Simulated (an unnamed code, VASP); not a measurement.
# In7Ga11N18 (random wurtzite alloy of GaN and InN) in two plane-wave programs, part 2 of 2

One calculation is typed for both programs; each brings its own data sets and cutoff. How far apart do they land?  The cell is taken from a series of runs on this material, whose earlier steps may have relaxed or scaled it; both programs get it as it stands.

VASP 6.6.1 and the unnamed code.

So far: Set-up; the unnamed code: relaxation, PBE.

**3. VASP: single point, PBE**

Level of this step: PBE; plane waves and PAW (Ga_d, N, In_d) (VASP).

The same cell, functional, mesh and smearing now go to VASP, with its own data sets and cutoff.

Lines of VASP's logs that name or quote its potential files are left out.

Contents of INCAR:

```
SYSTEM = In7Ga11N18
PREC = Accurate
ENCUT = 520
EDIFF = 1E-06
NELM = 120
ISMEAR = -1
SIGMA = 0.05
LREAL = Auto
ALGO = Normal
GGA = PE
NBANDS = 376
LORBIT = 11
LWAVE = .FALSE.
LCHARG = .FALSE.
ISIF = 2
LASPH = .TRUE.
GGA_COMPAT = .FALSE.
EFERMI = MIDGAP
KPAR = 4
```

Contents of POSCAR:

```
In7Ga11N18
1.0
    9.9822000000      0.0000000000      0.0000000000
   -4.9911000000      8.6448400000      0.0000000000
    0.0000000000      0.0000000000     10.7728000000
Ga N In
22 36 14
Direct
    0.0139669711      0.0057143915      0.0055695827
    0.9853269602      0.9854202044      0.4929544779
    0.1279087653      0.2164875232      0.7509932422
    0.0008812727      0.3356568774      0.0030725531
    0.1110525962      0.5602070137      0.2414599733
    0.1269074357      0.5687554657      0.7423325412
    0.1228196845      0.8820521837      0.7403739046
    0.3259150211      0.9955418492      0.9913857122
    0.3397699581      0.0160789558      0.5003898708
    0.4473257596      0.2351576200      0.7646201545
    0.3363266999      0.3311455157      0.9972337739
    0.4351598326      0.5569218169      0.2595889648
    0.3333280154      0.3137478542      0.4950616367
    0.4369941045      0.8950657271      0.2438827417
    0.3249325017      0.6507465725      0.5084379177
    0.6627815202      0.0006246501      0.9947088965
    0.7836670672      0.2328788040      0.2527569434
    0.6699027898      0.0020243290      0.5030632705
    0.7881145529      0.2087950731      0.7490067578
    0.6580135289      0.3311339481      0.9933907619
    0.7637516981      0.5476793093      0.2525805733
    0.6632030399      0.6610417313      0.4935485668
    0.1237107607      0.2275461431      0.0512030299
    0.0006561196      0.9977859625      0.3104206891
    0.1198501879      0.2279394413      0.5586477053
    0.9916399444      0.9891102669      0.8088426407
    0.1053480739      0.5431679476      0.0573945492
    0.0061304459      0.3331120067      0.3146442893
    0.1035635813      0.5635616159      0.5570789396
    0.9985055784      0.3348124430      0.8099658399
    0.1160401413      0.8878475484      0.0558257835
    0.9963678644      0.6586009689      0.3172341453
    0.1132336879      0.8911905831      0.5615717362
    0.9922743239      0.6677046654      0.8114974751
    0.4338603542      0.2198074227      0.0552224120
    0.3319749865      0.9995673720      0.3142358533
    0.4446764237      0.2163949824      0.5658603149
    0.3423080956      0.0165069568      0.8098822962
    0.4600942973      0.5561005178      0.0638274172
    0.3317586358      0.3375770980      0.3036814941
    0.4444128240      0.5579166300      0.5640037873
    0.3485678899      0.3357725533      0.7999777217
    0.4520865579      0.8997853055      0.0648670726
    0.3457893034      0.6852874084      0.3231657508
    0.4395174846      0.8764303330      0.5661480766
    0.3268635860      0.6631238982      0.8172898411
    0.7832887843      0.2258110040      0.0577287242
    0.6584386530      0.0012955705      0.3111354523
    0.7860933091      0.2120455671      0.5687936284
    0.6715656449      0.9840320931      0.8037186247
    0.7742490518      0.5596980395      0.0548232586
    0.6683199722      0.3332739530      0.3073202881
    0.7721696507      0.5546777037      0.5555194564
    0.6741854837      0.3417992699      0.8095017080
    0.7869003505      0.9032671513      0.0629362840
    0.6539165770      0.6674733136      0.3008595723
    0.7870533386      0.8929141546      0.5636974603
    0.6652764711      0.6551306907      0.8179489084
    0.1141814598      0.2326705873      0.2556902569
    0.0051214855      0.3428750561      0.5006776326
    0.0036345307      0.6749575469      0.0072218922
    0.1121723529      0.8770665507      0.2464261845
    0.9926377977      0.6576524262      0.4936321105
    0.4558905453      0.2255796521      0.2557366701
    0.4550481651      0.5586106857      0.7494337591
    0.3325987611      0.6599081070      0.0054953216
    0.4610971707      0.8934231287      0.7658918758
    0.6567890096      0.3206305727      0.4906895143
    0.7748577593      0.5595129580      0.7482084509
    0.6644530450      0.6706544019      0.0038615773
    0.7821635022      0.8929719925      0.2508075895
    0.7816344616      0.8752041680      0.7454422249
```

Contents of KPOINTS:

```
Automatic mesh
0
Gamma
2 2 1
0 0 0
```

PAW data sets: Ga_d, N and In_d (PBE family, release 64).

Command:

```
$ mpirun -np 8 vasp_std
```

Numbers of over 12 decimals in the logs are rounded to 6 here.

What it wrote:

```text
[banner, memory and clock lines left out]
running    8 mpi-ranks, on    1 nodes
[...]
|                                                                             |
|           W    W    AA    RRRRR   N    N  II  N    N   GGGG   !!!           |
|           W    W   A  A   R    R  NN   N  II  NN   N  G    G  !!!           |
|           W    W  A    A  R    R  N N  N  II  N N  N  G       !!!           |
|           W WW W  AAAAAA  RRRRR   N  N N  II  N  N N  G  GGG   !            |
|           WW  WW  A    A  R   R   N   NN  II  N   NN  G    G                |
|           W    W  A    A  R    R  N    N  II  N    N   GGGG   !!!           |
|                                                                             |
|     For optimal performance we recommend to set                             |
|       NCORE = 2 up to number-of-cores-per-socket                            |
|     NCORE specifies how many cores store one orbital (NPAR=cpu/NCORE).      |
|     This setting can greatly improve the performance of VASP for DFT.       |
|     The default, NCORE=1 might be grossly inefficient on modern             |
|     multi-core architectures or massively parallel machines. Do your        |
|     Unfortunately you need to use the default for GW and RPA                |
|     calculations (for HF NCORE is supported but not extensively tested      |
|     yet).                                                                   |
|                                                                             |

 LDA part: xc-table for (Slater+PW92), standard interpolation
 POSCAR, INCAR and KPOINTS ok, starting setup
[...]
entering main loop
       N       E                     dE             d eps       ncg     rms          rms(c)
DAV:   1     0.120847243278E+05    0.12085E+05   -0.24077E+05  3032   0.293E+03
DAV:   2     0.299512693078E+04   -0.90896E+04   -0.86784E+04  3008   0.879E+02
DAV:   3     0.112266817279E+03   -0.28829E+04   -0.27238E+04  3512   0.351E+02
DAV:   4    -0.418419042283E+03   -0.53069E+03   -0.51356E+03  3632   0.144E+02
[...]
DAV:  28    -0.398420262509E+03    0.11960E-04   -0.71340E-05  4512   0.612E-02    0.435E-02
DAV:  29    -0.398420265723E+03   -0.32136E-05   -0.43297E-05  3112   0.173E-02    0.430E-02
DAV:  30    -0.398420265064E+03    0.65887E-06   -0.18557E-06  2024   0.397E-03
   1 F= -.39842027E+03 E0= -.39841945E+03  d E =-.163674E-02
```

Hardware: 8 MPI ranks of AMD EPYC 9R45 (Zen 5), shared host.

From OUTCAR (step 3):

```text
 POSITION                                       TOTAL-FORCE (eV/Angst)
 -----------------------------------------------------------------------------------
      0.11090      0.04940      0.06000        -1.429806      0.097005     -1.635790
      4.91740      8.51880      5.31050         1.856573      1.548026      0.726392
      0.19630      1.87150      8.09030        -1.647631     -0.477275     -0.428369
     -1.66650      2.90170      0.03310         0.166920     -1.439516     -1.630331
     -1.68750      4.84290      2.60120         0.520143     -0.672510      1.187492
     -1.57190      4.91680      7.99700        -1.885793     -1.329426      0.898496
     -3.17640      7.62520      7.97590        -1.255043      0.706179      0.973532
     -1.71550      8.60630     10.68000         0.621661      1.314987      0.284052
      3.31140      0.13900      5.39060         0.378740     -3.471304      0.498907
      3.29160      2.03290      8.23710         3.312470     -1.836241     -1.423638
      1.70450      2.86270     10.74300        -0.107492      0.798347     -0.050607
      1.56420      4.81450      2.79650         0.236234      0.343277     -0.853409
      1.76140      2.71230      5.33320        -1.432606      1.336051      0.576332
     -0.10520      7.73770      2.62730         1.526594      0.240912      1.719214
[...]
-----------------------------------------------------------------------------------
    total drift:                               -0.028785     -0.002015     -0.004310

  FREE ENERGIE OF THE ION-ELECTRON SYSTEM (eV)
  ---------------------------------------------------
  free  energy   TOTEN  =      -398.4202650642 eV

  energy  without entropy=     -398.4186283245  energy(sigma->0) =     -398.41944669

[... 2 further parts left out ...]
[key lines of the parts left out:]
E-fermi :   6.4879
```

The gap is read on the k-mesh alone, so it is an upper bound where the band edges lie off the mesh.

**4. Side by side**

Known differences besides the PAW data sets themselves: the cutoff is 420 eV in the unnamed code and 520 eV in VASP (PREC = Accurate, projectors in real space). Total energies have different zeros and are not compared.

Forces on 10 of the 72 atoms, picked by the larger force of the two programs (eV/Å; atoms numbered as in POSCAR):

| atom | unnamed code x, y, z | VASP x, y, z |
| --- | --- | --- |
| N26 | 4.651, 2.909, 1.874 | 4.642, 2.895, 1.872 |
| N28 | -4.650, 2.639, -1.884 | -4.623, 2.622, -1.891 |
| N29 | 4.950, -0.026, 3.166 | 4.917, -0.012, 3.147 |
| N32 | -0.434, -2.241, -5.511 | -0.435, -2.238, -5.472 |
| N39 | -4.419, -3.881, 2.407 | -4.380, -3.853, 2.391 |
| N50 | 1.832, 4.678, 3.445 | 1.774, 4.642, 3.430 |
| N52 | 3.508, 2.324, -1.490 | 3.488, 2.311, -1.489 |
| N57 | -1.248, -1.092, -4.199 | -1.231, -1.085, -4.193 |
| In64 | -3.237, -1.315, -2.851 | -3.206, -1.277, -2.837 |
| In67 | -4.824, -1.119, -2.716 | -4.777, -1.097, -2.704 |

The forces differ by 14 meV/Å r.m.s., which is 0.8 % of the r.m.s. force of 1.81 eV/Å (both taken over all components).

**5. Results**

| Quantity | Value |
| --- | --- |
| r.m.s. force difference (single point, PBE) | 0.79 % of the r.m.s. force |

What this shows: The r.m.s. force difference is 0.79 % of the r.m.s. force (single point, PBE), within the 3 % picked in this series as the mark of a large difference. 1 further run on this material is not shown. How closely two codes agree says nothing of how well the functional describes the real material.

[Lines on the potential files, build, host, timing and source positions are cut from VASP's logs without a mark.]

[Logs are printed without paths, hosts, clocks, repeated set-up lines and the standing remarks that a program may print on its own settings, such as how far it seeks lower states.]

[Hosts, paths, dates, database ids (printed as entryN), source tags and the programs' standing remarks are cut or masked in the printed files.]
